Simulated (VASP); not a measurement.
# RuF2 (R-3m) in VASP: single point with r2SCAN+U

Aim: the single point of RuF2 with r2SCAN+U.

All numbers are computed with VASP 6.6.1; they aren't measurements. Logs are shortened: lines on timing, memory, paths and dates and some standing lists are left out, and cuts for length are marked.

### 1 The crystal as given

It takes space group R-3m (No. 166, trigonal). Conventional cell: a = 2.953 Å, b = 2.953 Å, c = 13.393 Å, α = 90.00°, β = 90.00°, γ = 120.00°. Ru (site symmetry -3m) has 6 F at 2.02 Å as nearest neighbours. F (site symmetry 3m) is surrounded by 3 Ru at 2.02 Å.

The cell was built by a generator and needn't be a form met in nature.

### 2 Single point, r2SCAN+U

Contents of INCAR:

```
ALGO     = Normal         # electronic algorithm
EDIFF    = 1E-6           # SCF threshold, eV
ENCUT    = 520            # plane-wave cutoff, eV
ISIF     = 2              # what is computed and relaxed
ISMEAR   = 0              # smearing method
LASPH    = T              # aspherical terms in the spheres
LCHARG   = F              # write CHGCAR
LDAU     = T              # DFT+U
LDAUJ    = 0 0          
LDAUL    = 2 -1           # shell
LDAUPRINT= 1            
LDAUTYPE = 2            
LDAUU    = 5 0            # U, eV
LMAXMIX  = 4              # l up to which the mixer works
LMIXTAU  = T            
LREAL    = F              # projectors in reciprocal space
LWAVE    = F              # write WAVECAR
METAGGA  = R2SCAN         # meta-GGA
NBANDS   = 21             # bands
NELM     = 60             # most SCF steps
PREC     = Accurate       # precision mode
SIGMA    = 0.05           # smearing width, eV
```

Contents of KPOINTS:

```
k-points
0
Gamma
  7 7 7
```

Contents of POSCAR:

```
RuF2
1.0
    1.4766179400      0.8525257600      4.4643721500
   -1.4766179400      0.8525257600      4.4643721500
    0.0000000000     -1.7050515300      4.4643721500
Ru F
1 2
Direct
    0.0000000000      0.0000000000      0.0000000000
    0.2520000000      0.2520000000      0.2520000000
    0.7480000000      0.7480000000      0.7480000000
```

Potentials or basis: VASP PAW PBE potentials, release 64 (Ru_pv, F).

Launch:

```
$ cat potpaw_PBE.64/Ru_pv/POTCAR potpaw_PBE.64/F/POTCAR > POTCAR
$ mpirun -np 1 vasp_std > vasp.out
```

OUTCAR:

```text
EDIFF = 1E-6
   ENCUT = 520
   ISIF = 2
   ISMEAR = 0
   LASPH = T
   LREAL = F
   METAGGA = R2SCAN
   NELM = 60
   PREC = Accurate

 ion  position               nearest neighbor table
   1  0.000  0.000  0.000-   3 2.02   2 2.02   3 2.02   3 2.02   2 2.02   2 2.02
   2  0.252  0.252  0.252-   1 2.02   1 2.02   1 2.02
   3  0.748  0.748  0.748-   1 2.02   1 2.02   1 2.02

  LATTYP: Found a trigonal (rhomboedric) cell.
 ALAT       =     4.7788931151
 COS(alpha) =     0.8090535270

  Lattice vectors:

 A1 = (   1.4766179400,   0.8525257600,   4.4643721500)
 A2 = (  -1.4766179400,   0.8525257600,   4.4643721500)
 A3 = (   0.0000000000,  -1.7050515300,   4.4643721500)

Analysis of symmetry for initial positions (statically):
=====================================================================
 Subroutine PRICEL returns:
 Original cell was already a primitive cell.

 Routine SETGRP: Setting up the symmetry group for a
 trigonal (rhombohedral) supercell.

 Subroutine GETGRP returns: Found 12 space group operations
 (whereof 12 operations were pure point group operations)
 out of a pool of 12 trial point group operations.

The static configuration has the point symmetry D_3d.

Analysis of symmetry for dynamics (positions and initial velocities):
=====================================================================
 Subroutine PRICEL returns:
 Original cell was already a primitive cell.

 Routine SETGRP: Setting up the symmetry group for a
 trigonal (rhombohedral) supercell.

 Subroutine GETGRP returns: Found 12 space group operations
 (whereof 12 operations were pure point group operations)
 out of a pool of 12 trial point group operations.

The dynamic configuration has the point symmetry D_3d.

 Subroutine INISYM returns: Found 12 space group operations
 (whereof 12 operations are pure point group operations),
 and found     1 'primitive' translations

----------------------------------------------------------------------------------------

                                     Primitive cell

  volume of cell :      33.7200

  direct lattice vectors                    reciprocal lattice vectors
     1.476617940  0.852525760  4.464372150     0.338611625  0.195497513  0.074665221
    -1.476617940  0.852525760  4.464372150    -0.338611625  0.195497513  0.074665221
     0.000000000 -1.705051530  4.464372150     0.000000000 -0.390995026  0.074665221

  length of vectors
     4.778893115  4.778893115  4.778893116     0.398060304  0.398060304  0.398060304

  position of ions in fractional coordinates (direct lattice)
     0.000000000  0.000000000  0.000000000
     0.252000000  0.252000000  0.252000000
     0.748000000  0.748000000  0.748000000

  ion indices of the primitive-cell ions
   primitive index   ion index
                 1           1
                 2           2
                 3           3

----------------------------------------------------------------------------------------

 KPOINTS: k-points

Automatic generation of k-mesh.
 Grid dimensions read from file:
 generate k-points for:    7    7    7

 Generating k-lattice:

  Cartesian coordinates                     Fractional coordinates (reciprocal lattice)
     0.048373089  0.027928216  0.010666460     0.142857143  0.000000000  0.000000000
    -0.048373089  0.027928216  0.010666460     0.000000000  0.142857143  0.000000000
     0.000000000 -0.055856432  0.010666460    -0.000000000 -0.000000000  0.142857143

[... 51 lines left out ...]
   LNONCOLLINEAR =      F non collinear calculations
   LSORBIT =      F    spin-orbit coupling
   LASPH  =      T    aspherical Exc in radial PAW
   ENCUT  =  520.0 eV  38.22 Ry    6.18 a.u.   8.89  8.89  8.89*2*pi/ulx,y,z
   NELM   =     60;   NELMIN=  2; NELMDL= -5     # of ELM steps
   EDIFF  = 0.1E-05   stopping-criterion for ELM
   LREAL  =      F    real-space projection
   EDIFFG = 0.1E-04   stopping-criterion for IOM
   NSW    =      0    number of steps for IOM
   IBRION =     -1    ionic relax: 0-MD 1-quasi-New 2-CG
   NFREE  =      0    steps in history (QN), initial steepest desc. (CG)
   ISIF   =      2    stress and relaxation
   ISYM   =      2    0-nonsym 1-usesym 2-fastsym
   POTIM  = 0.5000    time-step for ionic-motion
   TEBEG  =    0.0;   TEEND  =   0.0 temperature during run
   PSTRESS=    0.0 pullay stress
   NELECT =      28.0000    total number of electrons
   NUPDOWN=      -1.0000    fix difference up-down
   EMIN   =  10.00;   EMAX   =-10.00  energy-range for DOS
   EFERMI =   0.00;   METHOD = LEGACY
   ISMEAR =     0;   SIGMA  =   0.05  broadening in eV -4-tet -1-fermi 0-gaus
   EFERMI_NEDOS =   21; number of points for ismear=-14 and -15
   IALGO  =     38    algorithm
   IMIX   =      4    mixing-type and parameters
     AMIX     =   0.40;   BMIX     =  1.00
     AMIX_MAG =   1.60;   BMIX_MAG =  1.00
  volume/ion in A,a.u.               =      11.24        75.85
  Fermi-wavevector in a.u.,A,eV,Ry     =   1.538739  2.907796 32.214772  2.367719
  Thomas-Fermi vector in A             =   2.645066
   LORBIT       =      0    0 simple, 1 ext, 2 COOP (PROOUT), +10 PAW based schemes
 LDA+U is selected, type is set to LDAUTYPE =  2
   angular momentum for each species LDAUL =     2   -1
   U (eV)           for each species LDAUU =   5.0  0.0
   J (eV)           for each species LDAUJ =   0.0  0.0
   METAGGA = R2SCAN    functional components
   LHFCALC =     F    Hartree Fock is set to
   AEXX    =    0.0000 exact exchange contribution
   IVDW    =     0    specifies the selected vdW correction
   LEPSILON=     F    determine dielectric tensor
   LRPA    =     F    only Hartree local field effects (RPA)
 non-spin polarized calculation
 Gauss-broadening in eV      SIGMA  =   0.05
  energy-cutoff  :      520.00
  volume of cell :       33.72
 maximum number of plane-waves:       931
   NGX = 17   NGY = 17   NGZ = 17

 number of electron      28.0000000 magnetization

 Free energy of the ion-electron system (eV)
  ---------------------------------------------------
  ext. energy  EPLUGINS =         0.00000000
  ---------------------------------------------------
  free energy    TOTEN  =       -38.11031306 eV

  energy without entropy =      -38.11031306  energy(sigma->0) =      -38.11031306

atom =   1  type =  1  l = 2

 onsite density matrix

spin component  1

  0.6731 -0.0000  0.0000 -0.3526  0.0000
 -0.0000  0.4190 -0.0000 -0.0000 -0.3526
  0.0000 -0.0000  0.9241 -0.0000 -0.0000
 -0.3526 -0.0000 -0.0000  0.4190 -0.0000
  0.0000 -0.3526 -0.0000 -0.0000  0.6731

spin component  2

  0.6731 -0.0000  0.0000 -0.3526  0.0000
 -0.0000  0.4190 -0.0000 -0.0000 -0.3526
  0.0000 -0.0000  0.9241 -0.0000 -0.0000
 -0.3526 -0.0000 -0.0000  0.4190 -0.0000
  0.0000 -0.3526 -0.0000 -0.0000  0.6731

 occupancies and eigenvectors

  o =  0.1712  v =  0.0000 -0.8182 -0.0000 -0.0000 -0.5749  0.0000  0.0000  0.0000  0.0000  0.0000      0.0000  0.0000  0.0000  0.0000  0.0000  0.0000  0.0000  0.0000  0.0000  0.0000
  o =  0.1712  v =  0.0000  0.0000  0.0000  0.0000  0.0000  0.0000 -0.8182 -0.0000 -0.0000 -0.5749      0.0000  0.0000  0.0000  0.0000  0.0000  0.0000  0.0000  0.0000  0.0000  0.0000
  o =  0.1712  v =  0.0000  0.0000  0.0000  0.0000  0.0000  0.5749  0.0000 -0.0000  0.8182 -0.0000      0.0000  0.0000  0.0000  0.0000  0.0000  0.0000  0.0000  0.0000  0.0000  0.0000
  o =  0.1712  v =  0.5749  0.0000 -0.0000  0.8182 -0.0000  0.0000  0.0000  0.0000  0.0000  0.0000      0.0000  0.0000  0.0000  0.0000  0.0000  0.0000  0.0000  0.0000  0.0000  0.0000
  o =  0.9209  v =  0.0000 -0.5749  0.0000 -0.0000  0.8182  0.0000  0.0000  0.0000  0.0000  0.0000      0.0000  0.0000  0.0000  0.0000  0.0000  0.0000  0.0000  0.0000  0.0000  0.0000
  o =  0.9209  v =  0.0000  0.0000  0.0000  0.0000  0.0000  0.0000 -0.5749  0.0000 -0.0000  0.8182      0.0000  0.0000  0.0000  0.0000  0.0000  0.0000  0.0000  0.0000  0.0000  0.0000
  o =  0.9209  v = -0.8182  0.0000 -0.0000  0.5749 -0.0000  0.0000  0.0000  0.0000  0.0000  0.0000      0.0000  0.0000  0.0000  0.0000  0.0000  0.0000  0.0000  0.0000  0.0000  0.0000
  o =  0.9209  v =  0.0000  0.0000  0.0000  0.0000  0.0000 -0.8182  0.0000 -0.0000  0.5749 -0.0000      0.0000  0.0000  0.0000  0.0000  0.0000  0.0000  0.0000  0.0000  0.0000  0.0000
  o =  0.9241  v =  0.0000  0.0000  1.0000  0.0000 -0.0000  0.0000  0.0000  0.0000  0.0000  0.0000      0.0000  0.0000  0.0000  0.0000  0.0000  0.0000  0.0000  0.0000  0.0000  0.0000
  o =  0.9241  v =  0.0000  0.0000  0.0000  0.0000  0.0000  0.0000  0.0000  1.0000  0.0000 -0.0000      0.0000  0.0000  0.0000  0.0000  0.0000  0.0000  0.0000  0.0000  0.0000  0.0000

 number of electron      27.9999999 magnetization

 Free energy of the ion-electron system (eV)
  ---------------------------------------------------
  ext. energy  EPLUGINS =         0.00000000
  ---------------------------------------------------
  free energy    TOTEN  =       -31.80773665 eV

  energy without entropy =      -31.80773665  energy(sigma->0) =      -31.80773665

 E-fermi :   4.7195     XC(G=0): -11.9078

 val. band max:        4.4921499748   @ k =  -0.2857   0.1429  -0.0000
 cond. band min:       8.8614816176   @ k =   0.0000   0.0000   0.0000
 fundamental gap:      4.3693316428
 Fermi energy:         4.7194804531

 k-point     1 :       0.0000    0.0000    0.0000
  band No.  band energies     occupation
      1     -37.5417      2.00000
      2     -37.4370      2.00000
      3     -37.4370      2.00000
      4     -21.4463      2.00000
      5     -20.5034      2.00000
      6      -3.7363      2.00000
[... 565 lines left out ...]
     20      20.8565      0.00000
     21      21.6121      0.00000

 [... further k-points ...]

------------------------ aborting loop because EDIFF is reached ----------------------------------------

  FORCE on cell =-STRESS in cart. coord.  units (eV):
  Direction    XX          YY          ZZ          XY          YZ          ZX
  --------------------------------------------------------------------------------------
  -------------------------------------------------------------------------------------
  Total        8.8976463      8.8976463      4.6836288      0.0000000     -0.0000000      0.0000000
  in kB      422.7644181    422.7644163    222.5388095      0.0000000     -0.0000002      0.0000000
  external PRESSURE =     356.0225480 kB  Pullay stress =       0.0000000 kB

 VOLUME and BASIS-vectors are now :
 -----------------------------------------------------------------------------
  energy-cutoff  :      520.00
  volume of cell :       33.72
      direct lattice vectors                 reciprocal lattice vectors
     1.476617940  0.852525760  4.464372150     0.338611625  0.195497513  0.074665221
    -1.476617940  0.852525760  4.464372150    -0.338611625  0.195497513  0.074665221
     0.000000000 -1.705051530  4.464372150     0.000000000 -0.390995026  0.074665221

 POSITION                                       TOTAL-FORCE (eV/Angst)
 -----------------------------------------------------------------------------------
      0.00000      0.00000      0.00000         0.000000     -0.000000      0.000000
      0.00000     -0.00000      3.37507         0.000000      0.000000     -2.058883
      0.00000     -0.00000     10.01805         0.000000     -0.000000      2.058883
 -----------------------------------------------------------------------------------
    total drift:                               -0.000000      0.000000     -0.000000

  FREE ENERGIE OF THE ION-ELECTRON SYSTEM (eV)
  ---------------------------------------------------
  free  energy   TOTEN  =       -31.8077366549 eV

  energy  without entropy=      -31.8077366549  energy(sigma->0) =      -31.80773665
```

It took 9.6 min on 1 thread of AMD EPYC 7R43 (Zen 3), shared host; peak memory 0.19 GiB.

What came out:

```
Free energy            : -31.8077 eV
Pressure               : 35.6 GPa
Largest force          : 2.059 eV/Å
Band gap on the k mesh : 4.37 eV, indirect (least direct gap 4.61 eV)
```

Forces in eV/Å, atoms in the order of the input:
```
Ru   0.000  0.000  0.000
F    0.000  0.000 -2.059
F    0.000  0.000  2.059
```

Stress tensor (GPa, compression positive):
```
42.28  0.00  0.00
 0.00 42.28  0.00
 0.00  0.00 22.25
```

Eigenvalues of the final occupation matrices:
```csv
site,spin,trace,eigenvalues
site 1 d,1,3.11,0.17 0.17 0.92 0.92 0.92
site 1 d,2,3.11,0.17 0.17 0.92 0.92 0.92
```

Caveat: the pressure on the cell as given is tens of GPa; the PAW data sets were made with another functional, which shifts forces and pressure a little; an odd mesh through Γ misses points on the zone boundary, where band edges often lie.
